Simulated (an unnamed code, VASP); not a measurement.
# RePt (Pt-Re stack, (100) layers) in two plane-wave programs

One calculation is typed for both programs; each brings its own data sets. How far apart do they land? Of the first pair: The structure shown is the start of the unnamed-code relaxation below; VASP solves that cell, so the two are compared at the walk's first step.

Method: plane waves, with VASP 6.6.1 beside it; LDA, in the unnamed code.

## 1. The starting structure

The cell holds 2 atoms: 1 Pt and 1 Re. Cell: a = 2.750 Å, b = 2.750 Å, c = 27.689 Å, α = 90.0°, β = 90.0°, γ = 90.0°. It derives from RePt. Vacuum lies along c. The height across the vacuum is the one that the program set for its solve, not the one typed.

## 2. The unnamed code: relaxation, LDA

The unnamed code runs on its PAW soft_1 files.

The two programs are compared at the cell with which this relaxation starts, whose forces are those of its first step.

Contents of input.yaml:

```yaml
crystal:
  lattice:
    - [2.74983, 0.0, 0.0]
    - [0.0, 2.74983, 0.0]
    - [0.0, 0.0, 12.94442]
  atoms:
    - { symbol: Pt, position: [0.0, 0.0, 0.4248935] }
    - { symbol: Re, position: [0.5, 0.5, 0.5751065] }
  periodic: [true, true, false]
kpoints:
  mp_grid: { grid: [8, 8, 1] }
hamiltonian:
  xc: lda
  pseudopotentials: { kind: paw, paw: { folder: soft_1 }, xc_functional: pbe }
scf:
  occupations: { method: gaussian, width: 0.1 }
output:
  forces: true
  stress: true
  eigenvalues: true
relax:
  adjacent_minimum: "off"
  f_tol: 0.05
  max_steps: 80
  cell: { stress_2d_tol: 0.02 }
```

Launch:

```bash
> dft run input.yaml --threads 4 --pin off --max-ram 12288MiB --backend cpu --events-out ev --progress --plain --runs-dir out
```

Numbers of over 12 decimals in the logs are rounded to 6 here.

The program printed:

```text
Warning: crystal.periodic: the lattice vector that does not repeat stood 0.000° off the slab's normal, 12.944 Å along it as the deck builds it. The run solves the slab on a vector along the normal, 27.689 Å long, with every atom where it was (on the deck's vector they left 11.00 Å outside them, and the widest stretch free of ions among them is 1.94 Å). A fractional position that the run reports is one of the run's ce [...]
The last accepted step is kept in <dir> (removed where the run ends without a failure and the disk answers)
crystal.periodic: the lattice vector that does not repeat stood 0.000° off the slab's normal, 12.944 Å along it as the deck builds it. The run solves the slab on a vector along the normal, 27.689 Å long, with every atom where it was (on the deck's vector they left 11.00 Å outside them, and the widest stretch free of ions among them is 1.94 Å). A fractional position that the run reports is one of the run's cell, which [...]
Engine: dft, aarch64-unknown-linux-gnu
Pseudopotentials: kind: paw
Pseudopotential: Pt, paw, valence charge 18, recommended cutoff 420 eV (normal), soft_1/Pt.paw
Pseudopotential: Re, paw, valence charge 15, recommended cutoff 420 eV (normal), soft_1/Re.paw
Functional definition: SPW92
  exchange = slater_x
  correlation = pw_c
Crystal: 2 atoms, lattice volume = 209.371 Å³
Basis set: ecut = 420 eV, 4177 PW (Γ)
Bands: 21, of which v1, the nominal top of the filled ones, is band 17 counted from 1 (16 counted from 0)
Symmetry: 8 space group operations
Space group: P4mm (ITA 99), of the structure as read, at distance tolerance 5.9e-5 Å
k-points: 15 of 64
Non-local potential: Pt, projectors of the file, l = 0: 3, l = 1: 2, l = 2: 2, l = 3: 1
Non-local potential: Re, projectors of the file, l = 0: 3, l = 1: 2, l = 2: 2, l = 3: 1
PAW form: soft (Blöchl's): semilocal exchange-correlation on the pseudo side does not see the compensation charge
PAW frozen core: Pt, regenerated for the run's functional, and the local potential with it (the file was generated under x = pbe(κ = 0.804, μ = 0.219515), c = pbe(β = 0.066725))
PAW frozen core: Re, regenerated for the run's functional, and the local potential with it (the file was generated under x = pbe(κ = 0.804, μ = 0.219515), c = pbe(β = 0.066725))
PAW one-centre angular grid: Pt, 590 points (default); XC on 64 Gauss nodes
PAW one-centre angular grid: Re, 590 points (default); XC on 64 Gauss nodes
Initial density: superposition of atomic densities (neutral atoms: chi_scale 0, normalization atom)
Initial wavefunctions: pseudopotential atomic-orbital guess
Functional: x = slater, c = lda
SCF iter   1: F=—  HF=-22853.026893 eV  |F-HF|=—  |Δ(HF+E_count)|=         —  Δρ=4.78e-2  dr2=1.97e1  ethr=3.10e-3  ⟨swp⟩=12.6  Hψ=2615  notcnv=0
preconditioner: auto → LDOS  [metal: Δε(μ)=0.065 eV  Ē_g=5.663 eV  σ=0.100 eV  W_gap=0.35  n_scr=16 (ndim 8)  ℏωp=10.6 eV  f_vac=0.769  D(μ)=5.09/eV (n_scr^D=18)  β→1.0]
SCF iter   2: F=—  HF=-22852.305316 eV  |F-HF|=—  |Δ(HF+E_count)|=   7.22e-1  Δρ=2.73e-2  dr2=3.49e0  ethr=3.10e-3  ⟨swp⟩=4.1  Hψ=1061  notcnv=0  defer=5
[...]
Crystal: 2 atoms, lattice volume = 189.174 Å³
Basis set: ecut = 420 eV, 3729 PW (Γ)
iter 1 solved again at ethr=1.21e-6 eV; its pass at ethr=3.10e-3 eV (dr2=4.00e-4 eV) is discarded
SCF iter   1: F=—  HF=-22852.095963 eV  |F-HF|=—  |Δ(HF+E_count)|=         —  Δρ=6.22e-4  dr2=4.11e-4  ethr=1.21e-6  ⟨swp⟩=5.7  Hψ=2630  notcnv=0
preconditioner: auto → LDOS  [metal: Δε(μ)=0.034 eV  Ē_g=6.594 eV  σ=0.100 eV  W_gap=0.19  n_scr=16 (ndim 8)  ℏωp=11.1 eV  f_vac=0.772  D(μ)=3.51/eV (n_scr^D=16)  β→1.0]
SCF iter   2: F=—  HF=-22852.095845 eV  |F-HF|=—  |Δ(HF+E_count)|=   1.18e-4  Δρ=2.83e-4  dr2=2.07e-4  ethr=1.21e-6  ⟨swp⟩=3.9  Hψ=702  notcnv=0
SCF iter   3: F=—  HF=-22852.095841 eV  |F-HF|=—  |Δ(HF+E_count)|=   4.09e-6  Δρ=1.16e-4  dr2=3.43e-5  ethr=6.28e-7  ⟨swp⟩=3.5  Hψ=703  notcnv=0
SCF iter   4: F=—  HF=-22852.095829 eV  |F-HF|=—  |Δ(HF+E_count)|=   1.24e-5  Δρ=3.91e-5  dr2=3.85e-6  ethr=1.04e-7  ⟨swp⟩=3.3  Hψ=636  notcnv=0
SCF iter   5: F=—  HF=-22852.095830 eV  |F-HF|=—  |Δ(HF+E_count)|=   1.57e-6  Δρ=1.07e-5  dr2=1.07e-6  ethr=1.17e-8  ⟨swp⟩=3.1  Hψ=612  notcnv=0
SCF iter   6: F=—  HF=-22852.095830 eV  |F-HF|=—  |Δ(HF+E_count)|=   9.86e-8  Δρ=6.97e-6  dr2=2.81e-7  ethr=3.25e-9  ⟨swp⟩=3.7  Hψ=640  notcnv=0
SCF iter   7: F=-22852.095830 eV  HF=-22852.095830 eV  |F-HF|=5.94e-8  |Δ(HF+E_count)|=   1.61e-8  Δρ=3.08e-6  dr2=1.22e-7  ethr=6.06e-10  ⟨swp⟩=12.4  Hψ=1831  notcnv=0
SCF 6 converged in 7 iterations: F = -22852.095830 eV  dr2 = 1.22e-7
relax step   6: F+E_penalty+E_count = -22852.09583008 eV  Δ(F+E_penalty+E_count) = -1.861e-3 eV  max|allowed force component| = 1.529e-2 eV/Å  Δτ_max = 0.0088 Å  P = -0.108 N/m  Ω = 189.174 Å³  energy of the carried Pulay correction = +9.451e-4 eV  fix = [c, alpha, beta]  reactions: c -0.000 N/m  (7 SCF iters, dr2 threshold 2.00e-7 eV, accepted)
[...]
relax step   7: F+E_penalty+E_count = -22852.09589784 eV  Δ(F+E_penalty+E_count) = -6.776e-5 eV  max|allowed force component| = 7.454e-4 eV/Å  Δτ_max = 0.0016 Å  P = +0.002 N/m  Ω = 188.914 Å³  energy of the carried Pulay correction = +9.579e-4 eV  fix = [c, alpha, beta]  reactions: c +0.000 N/m  (6 SCF iters, dr2 threshold 2.05e-8 eV, accepted)
[...]
relax step   8: F+E_penalty+E_count = -22852.09468524 eV  Δ(F+E_penalty+E_count) = +1.213e-3 eV  max|allowed force component| = 1.161e-4 eV/Å  Δτ_max = 0.0000 Å  P = +0.011 N/m  Ω = 188.914 Å³  fix = [c, alpha, beta]  reactions: c +0.000 N/m  stress off target by 1.13e-2 N/m on what of the cell is left free  SCF on the basis re-selected at this cell (its energy is not comparable with the rows above)  (10 SCF iters)
basis re-selected at this cell: Δ(F+E_penalty+E_count) = +1.213e-3 eV, ΔP = +0.009 N/m vs the last step (what re-selecting the basis moved, of the pressure what is left beyond the Pulay correction that the steps carried, after the strain that the cell walked since its last selection, with what the two solves' SCF thresholds leave and, on support functions, any second-order correction that the steps lacked; it is no measure of the basis error at this ecutwfc). The dense FFT grid was sized anew with the basis: this SCF ran on 18×18×192 points, the steps before it on 20×20×192, so part of this shift can come from that change (see relax.cell in the input reference). [rest of the remark cut]
SCF converged after 10 iterations
Free energy (F): -22852.094685 eV
Harris-Foulkes:  -22852.094685 eV  (|F-HF|=1.82e-11)
Internal energy: -22852.077362 eV  (E = F + TS)
E sigma→0 (E₀):  -22852.086024 eV
Entropy (-TS):   -0.017323 eV (-8.662 meV/atom)
Fermi energy:    -5.482865 eV
--- Per-component energies (eV) ---
  E_band       = -1172.488865
  E_kinetic    = 1120.994291
  E_local      = -85047.944831  (includes V_loc(G=0)·N_el)
  E_nonlocal   = 299.322379
  E_hartree    = 41748.434988
  E_xc         = -583.293365
  E_vxc        = -559.261976  (∫ρ·V_xc dr)
  E_paw        = -17654.489155  (= ΣΔE_a)
  E_vpaw       = -482.469848  (= ΣTr[D̂ρ^β])
  E_aug_tail   = 0.001118  (compensation charges beyond the density's cutoff)
  E_ewald      = 37264.114136
  E_core_change = 0.783078  (= ΣΔE_core)
  E_smearing   = -0.017323  (= −TS)
  E_closure    = -0.000000  (closes the sum)
  Σ components = -22852.094685   (vs F -22852.094685, Δ=0.00e0)
--- Forces (eV/Å), atoms counted from 1 ---
  atom   1  Pt     0.00000000     0.00000000    -0.00003215
  atom   2  Re     0.00000000     0.00000000     0.00020005
  max |Σ_I F_I| component: 1.68e-4 eV/Å
--- 2D stress c σ (N/m, compression-positive) ---
        0.011288       0.000000       0.000000
        0.000000       0.011288       0.000000
        0.000000       0.000000       0.000000
  P = ½ c Tr σ = 0.0113 N/m
--- Band table (eV; the first three rows and the last of 15) ---
  k-point 0: bands = [... 13 lower, -7.9403, -7.9072, -6.9171, -6.0551, -4.3729, -3.5279, -3.5279, -2.1760]
  k-point 1: bands = [... 13 lower, -7.8970, -7.5918, -6.5079, -6.4635, -5.4959, -3.4322, -2.7005, -2.2590]
  k-point 2: bands = [... 13 lower, -7.8731, -7.6452, -7.3535, -6.2479, -5.0907, -3.8276, -3.1976, -0.8058]
  k-point 14: bands = [... 13 lower, -6.2978, -6.2930, -4.2698, -4.1592, -0.1908, -0.1908, 0.2964, 3.9870]
--- Relaxed structure (7 steps of the walk, 6 accepted, 1 SCFs on fresh bases) ---
  F+E_penalty+E_count = -22852.09468524 eV   max|allowed force component| = 1.161e-4 eV/Å   (the final SCF, on the basis selected at the relaxed cell)
  cell:  # Å, volume = 188.9136 Å³
    - [2.612036, 0, 0]
    - [0, 2.612036, 0.0]
    - [0, 0.0, 27.68884032292]
  atoms:
    - { symbol: Pt, position: [0, 0, 0.199657] }
    - { symbol: Re, position: [0.5, 0.5, 0.267839] }
```

Run time: 16 s. Hardware: 4 threads of Arm Neoverse V2, shared host; peak memory 0.47 GiB.

Reading the cycles: dr2 is the Hartree energy of the density residual (eV), the measure of convergence; HF is the Harris–Foulkes estimate of the energy, which meets the free energy F at convergence.

## 3. VASP: single point, LDA, start cell, pair 1

The same cell, functional (in two slightly different forms), mesh and smearing now go to VASP, with its own data sets.

Lines of VASP's logs that name or quote its potential files are left out.

Contents of INCAR:

```
SYSTEM = RePt
PREC = Accurate
ENCUT = 520
EDIFF = 1E-06
NELM = 120
ISMEAR = 0
SIGMA = 0.1
LREAL = .FALSE.
ALGO = Normal
GGA = CA
NBANDS = 14
LASPH = .TRUE.
LORBIT = 11
LWAVE = .FALSE.
LCHARG = .FALSE.
ISIF = 2
LDIPOL = .TRUE.
IDIPOL = 3
DIPOL = 0.5 0.5 0.234
LVHAR = .TRUE.
GGA_COMPAT = .FALSE.
NELMDL = -8
KPAR = 2
```

Contents of POSCAR:

```
RePt
1.0
    2.7498300000      0.0000000000      0.0000000000
    0.0000000000      2.7498300000      0.0000000000
    0.0000000000      0.0000000000     27.6888400000
Pt Re
1 1
Direct
    0.0000000000      0.0000000000      0.1986359848
    0.5000000000      0.5000000000      0.2688599450
```

Contents of KPOINTS:

```
Automatic mesh
0
Gamma
8 8 1
0 0 0
```

PAW data sets: Pt and Re (LDA family, release 64).

Launch:

```bash
> mpirun -np 2 vasp_std
```

The program printed:

```text
[banner, memory and clock lines left out]
running    2 mpi-ranks, on    1 nodes
 distrk:  each k-point on    1 cores,    2 groups
 distr:  one band on    1 cores,    1 groups

 POSCAR found type information on POSCAR PtRe
 POSCAR found :  2 types and       2 ions
 LDA part: xc-table for (Slater(with rela. corr.)+CA(PZ))
 , standard interpolation
 POSCAR, INCAR and KPOINTS ok, starting setup
 FFT: planning ... GRIDC
 FFT: planning ... GRID_SOFT
 FFT: planning ... GRID
 WAVECAR not read
 entering main loop
       N       E                     dE             d eps       ncg     rms          rms(c)
DAV:   1     0.125374584914E+03    0.12537E+03   -0.50625E+03   420   0.850E+02
DAV:   2    -0.506300876689E+01   -0.13044E+03   -0.11967E+03   806   0.301E+02
DAV:   3    -0.186647442372E+02   -0.13602E+02   -0.12542E+02   612   0.706E+01
DAV:   4    -0.193182383110E+02   -0.65349E+00   -0.63823E+00   596   0.182E+01
DAV:   5    -0.193441977156E+02   -0.25959E-01   -0.25822E-01   616   0.357E+00
DAV:   6    -0.193449015359E+02   -0.70382E-03   -0.70370E-03   632   0.650E-01
DAV:   7    -0.193449139423E+02   -0.12406E-04   -0.12407E-04   626   0.104E-01
DAV:   8    -0.193449142702E+02   -0.32790E-06   -0.32770E-06   510   0.118E-02    0.221E+01
DAV:   9    -0.182499042010E+02    0.10950E+01   -0.20948E+00   696   0.166E+01    0.791E+00
DAV:  10    -0.180945897357E+02    0.15531E+00   -0.50877E-01   654   0.674E+00    0.191E+00
DAV:  11    -0.182381092456E+02   -0.14352E+00   -0.54494E-01   620   0.106E+01    0.256E+00
DAV:  12    -0.180775988283E+02    0.16051E+00   -0.44162E-01   664   0.101E+01    0.391E-01
DAV:  13    -0.180769624966E+02    0.63633E-03   -0.94638E-03   532   0.894E-01    0.880E-02
DAV:  14    -0.180769603274E+02    0.21692E-05   -0.58601E-04   694   0.235E-01    0.482E-02
[...]
DAV:  19    -0.180771520498E+02   -0.22364E-04   -0.20070E-06   404   0.526E-03    0.158E-03
DAV:  20    -0.180771684254E+02   -0.16376E-04   -0.71470E-07   382   0.482E-03    0.162E-03
DAV:  21    -0.180771754766E+02   -0.70512E-05   -0.20859E-07   366   0.433E-03    0.935E-04
DAV:  22    -0.180771814836E+02   -0.60070E-05   -0.22654E-07   370   0.358E-03    0.456E-04
DAV:  23    -0.180771853483E+02   -0.38646E-05   -0.23055E-07   374   0.390E-03    0.599E-04
DAV:  24    -0.180771866494E+02   -0.13012E-05   -0.60649E-08   360   0.269E-03    0.223E-04
DAV:  25    -0.180771881638E+02   -0.15144E-05   -0.44259E-08   360   0.212E-03    0.252E-04
DAV:  26    -0.180771886436E+02   -0.47981E-06   -0.16367E-08   372   0.147E-03
   1 F= -.18077189E+02 E0= -.18068561E+02  d E =-.172555E-01
```

From OUTCAR (step 3):

```text
ion  position               nearest neighbor table
   1  0.000  0.000  0.199-   2 2.75   2 2.75   2 2.75   2 2.75
   2  0.500  0.500  0.269-   1 2.75   1 2.75   1 2.75   1 2.75

  LATTYP: Found a simple tetragonal cell.
 ALAT       =     2.7498300000
 C/A-ratio  =    10.0692915562

 Subroutine GETGRP returns: Found  8 space group operations
 (whereof  8 operations were pure point group operations)

The static configuration has the point symmetry C_4v.

 Found     15 irreducible k-points:

   k-points           NKPTS =     15   k-points in BZ     NKDIM =     15   number of bands    NBANDS=     14

   dimension x,y,z NGX =    20 NGY =   20 NGZ =  210
   dimension x,y,z NGXF=    40 NGYF=   40 NGZF=  420

   ENCUT  =  520.0 eV  38.22 Ry    6.18 a.u.   5.11  5.11 51.48*2*pi/ulx,y,z

   NELECT =      17.0000    total number of electrons

 k-points in reciprocal lattice and weights: Automatic mesh
   0.00000000  0.00000000  0.00000000       0.016
   0.12500000  0.00000000  0.00000000       0.062
   0.25000000  0.00000000  0.00000000       0.062
   0.37500000  0.00000000  0.00000000       0.062
   0.50000000  0.00000000  0.00000000       0.031
   0.12500000  0.12500000  0.00000000       0.062
   0.25000000  0.12500000  0.00000000       0.125
   0.37500000  0.12500000  0.00000000       0.125
   0.50000000  0.12500000  0.00000000       0.062
[...]
0.50000000  0.37500000  0.00000000       0.062
   0.50000000  0.50000000  0.00000000       0.016

 dipolmoment           0.000000      0.000000      0.015942 electrons x Angstroem

 average (electrostatic) potential at core
       1 -77.2805       2 -51.2367

 E-fermi :  -3.2573

 k-point     1 :       0.0000    0.0000    0.0000
  band No.  band energies     occupation
    ...
      5      -5.4169      2.00000
      6      -5.4169      2.00000
      7      -5.2215      2.00000
      8      -4.2986      2.00000
      9      -3.9384      2.00000
     10      -1.8475      0.00000
     11      -1.7586      0.00000
     12      -1.7586      0.00000
     13      -0.7192      0.00000
     14       1.9033      0.00000

 k-point     2 :       0.1250    0.0000    0.0000
  band No.  band energies     occupation
    ...
      5      -5.9585      2.00000
      6      -5.3848      2.00000
      7      -4.9637      2.00000
      8      -4.2830      2.00000
      9      -3.9661      2.00000
     10      -3.1120      0.03986
     11      -1.6840      0.00000
     12      -1.1022      0.00000
     13      -0.2709      0.00000
     14       2.2078      0.00000

 k-point     3 :       0.2500    0.0000    0.0000
  band No.  band energies     occupation
    ...
      5      -5.6966      2.00000
      6      -5.3694      2.00000
      7      -5.0187      2.00000
      8      -4.9395      2.00000
      9      -3.8494      2.00000
     10      -2.7954      0.00000
     11      -1.9604      0.00000
     12      -1.4887      0.00000
     13       1.1674      0.00000
     14       3.0901      0.00000

  Total       -7.1629161     -7.1629161     -3.8099274      0.0000000      0.0000000      0.0000000
  in kB      -54.8130529    -54.8130529    -29.1548516      0.0000000      0.0000000      0.0000000
  external PRESSURE =     -46.2603191 kB  Pullay stress =       0.0000000 kB

  energy-cutoff  :      520.00
  volume of cell :      209.37
      direct lattice vectors                 reciprocal lattice vectors
     2.749830000  0.000000000  0.000000000     0.363658844  0.000000000  0.000000000
     0.000000000  2.749830000  0.000000000     0.000000000  0.363658844  0.000000000
     0.000000000  0.000000000 27.688840000     0.000000000  0.000000000  0.036115634

 POSITION                                       TOTAL-FORCE (eV/Angst)
 -----------------------------------------------------------------------------------
      0.00000      0.00000      5.50000        -0.000000     -0.000000      1.946046
      1.37492      1.37492      7.44442         0.000000      0.000000     -1.946046
 -----------------------------------------------------------------------------------
    total drift:                               -0.000000      0.000000     -0.000144

  FREE ENERGIE OF THE ION-ELECTRON SYSTEM (eV)
  ---------------------------------------------------
  free  energy   TOTEN  =       -18.0771886436 eV

  energy  without entropy=      -18.0599331176  energy(sigma->0) =      -18.06856088

 vacuum level on the upper side and lower side of the slab         2.408         2.026

 total charge
# of ion       s       p       d       tot
------------------------------------------
    1        0.672   0.496   8.056   9.224
    2        0.552   0.411   4.667   5.630
--------------------------------------------------
tot          1.224   0.907  12.723  14.854

[... 3 further parts left out ...]
```

The data set Re keeps the semicore shell frozen, which is cheaper and a little less accurate.

## 4. Differences

Known differences besides the potentials themselves: the two LDA forms differ slightly; the unnamed code cuts the interaction across the vacuum, VASP repeats the sheet with a dipole correction (LDIPOL); the data sets hold 33 valence electrons in the unnamed code (on its PAW soft_1 files) and 17 in VASP; the cutoff is 420 eV in the unnamed code and 520 eV in VASP; VASP's log shows a relativistic correction to its local exchange, the unnamed code's none. Total energies have different zeros and are not compared.

Forces (eV/Å; atoms numbered as in POSCAR):

```csv
atom,"unnamed code x, y, z","VASP x, y, z"
Pt1,"0.000, 0.000, 1.996","0.000, 0.000, 1.946"
Re2,"0.000, 0.000, -1.996","0.000, 0.000, -1.946"
```

The forces differ by 29 meV/Å r.m.s., which is 2.6 % of the r.m.s. force of 1.124 eV/Å (both taken over all components). Where the cell holds vacuum, a pressure given here is an average over it and none of the material.

## 5. The unnamed code: relaxation, LDA

This run makes the geometry at which the two programs are then compared.

The structure compared here is the end of the unnamed-code relaxation.

This is the run of step 2 again, met here at its other cell.

(Continued in part 2 of 2.)

[Lines on the potential files, build, host, timing and source positions are cut from VASP's logs without a mark.]

[Logs are printed without paths, hosts, clocks, repeated set-up lines and the standing remarks that a program may print on its own settings, such as how far it seeks lower states.]

[Hosts, paths, dates, database ids (printed as entryN), source tags and the programs' standing remarks are cut or masked in the printed files.]

[VASP runs that did not converge can be left out without a line of their own.]
